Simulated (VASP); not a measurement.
All values below come from LDA (Ceperley-Alder, Perdew-Zunger), VASP's LDA PAW potentials (set 64) (plane waves; VASP).

VASP ran on this input.

**POSCAR**
```
SiRu
1
    2.9161200000     0.0000000000     0.0000000000
    0.0000000000     2.9161200000     0.0000000000
    0.0000000000     0.0000000000     2.9161200000
Si Ru
1 1
Direct
  0.5000000000   0.5000000000   0.5000000000
  0.0000000000   0.0000000000   0.0000000000
```

File KPOINTS:
```
Regular mesh
0
G
 3 3 3
```

INCAR:
```
SYSTEM=SiRu
PREC=Accurate; ENCUT=300; LREAL=.FALSE.
LASPH=.TRUE.
EDIFF=1E-6; NELM=100; ALGO=Normal
LMAXMIX=4
ISMEAR=-1; SIGMA=0.1
ISIF=2
LWAVE=.FALSE.; LCHARG=.FALSE.
```

POTCAR, in this order: Si Ru_pv (LDA.64 set). Program: vasp_std.

The resulting files:

**OSZICAR**
```
       N       E                     dE             d eps       ncg     rms          rms(c)
DAV:   1     0.590398343787E+02    0.59040E+02   -0.78677E+03   128   0.884E+02
DAV:   2    -0.174386969380E+02   -0.76479E+02   -0.75224E+02   124   0.255E+02
DAV:   3    -0.184878475441E+02   -0.10492E+01   -0.10439E+01   114   0.293E+01
DAV:   4    -0.184981176609E+02   -0.10270E-01   -0.10268E-01   140   0.279E+00
DAV:   5    -0.184983335709E+02   -0.21591E-03   -0.21591E-03   122   0.269E-01    0.168E+01
DAV:   6    -0.180404469209E+02    0.45789E+00   -0.24297E+00   104   0.180E+01    0.468E+00
DAV:   7    -0.179435813516E+02    0.96866E-01   -0.26644E-01   104   0.604E+00    0.417E+00
DAV:   8    -0.179159306298E+02    0.27651E-01   -0.64678E-02   114   0.228E+00    0.429E-01
DAV:   9    -0.179156711254E+02    0.25950E-03   -0.65458E-04   129   0.217E-01    0.285E-01
DAV:  10    -0.179155879165E+02    0.83209E-04   -0.22849E-04   109   0.204E-01    0.164E-02
DAV:  11    -0.179155826308E+02    0.52857E-05   -0.17909E-05   129   0.557E-02    0.100E-02
DAV:  12    -0.179155821810E+02    0.44976E-06   -0.54350E-07    57   0.733E-03
   1 F= -.17915582E+02 E0= -.17913914E+02  d E =-.333606E-02
```

OUTCAR:
```
------------------------ aborting loop because EDIFF is reached ----------------------------------------
  FORCE on cell =-STRESS in cart. coord.  units (eV):
  Direction    XX          YY          ZZ          XY          YZ          ZX
  --------------------------------------------------------------------------------------
  Total       -1.1352673     -1.1352673     -1.1352673      0.0000000      0.0000000      0.0000000
  in kB      -73.3487197    -73.3487197    -73.3487197      0.0000000      0.0000000      0.0000000
  external PRESSURE =     -73.3487197 kB  Pullay stress =       0.0000000 kB
  volume of cell :       24.80
      direct lattice vectors                 reciprocal lattice vectors
     2.916120000  0.000000000  0.000000000     0.342921416  0.000000000  0.000000000
     0.000000000  2.916120000  0.000000000     0.000000000  0.342921416  0.000000000
     0.000000000  0.000000000  2.916120000     0.000000000  0.000000000  0.342921416
 POSITION                                       TOTAL-FORCE (eV/Angst)
 -----------------------------------------------------------------------------------
      1.45806      1.45806      1.45806         0.000000      0.000000      0.000000
      0.00000      0.00000      0.00000         0.000000      0.000000      0.000000
 -----------------------------------------------------------------------------------
    total drift:                                0.000000      0.000000     -0.000000
  FREE ENERGIE OF THE ION-ELECTRON SYSTEM (eV)
  ---------------------------------------------------
  free  energy   TOTEN  =       -17.9155821810 eV

  energy  without entropy=      -17.9122461194  energy(sigma->0) =      -17.91391415
```
(Selected blocks of OUTCAR.)

At this cut-off the stress carries a Pulay error, which pulls relaxed volumes low.

The structure comes from a computed database's SiRu entry (Pm-3m); how it stands against other phases isn't given here. The cell was not relaxed at this level. The k-mesh is coarse (spacing up to 0.72 per Å, 2π included), so the numbers may not be converged in it. The run is one of a series of settings (KPOINTS 3×3×3 Γ-centred mesh against the base run), some of them coarse on purpose.
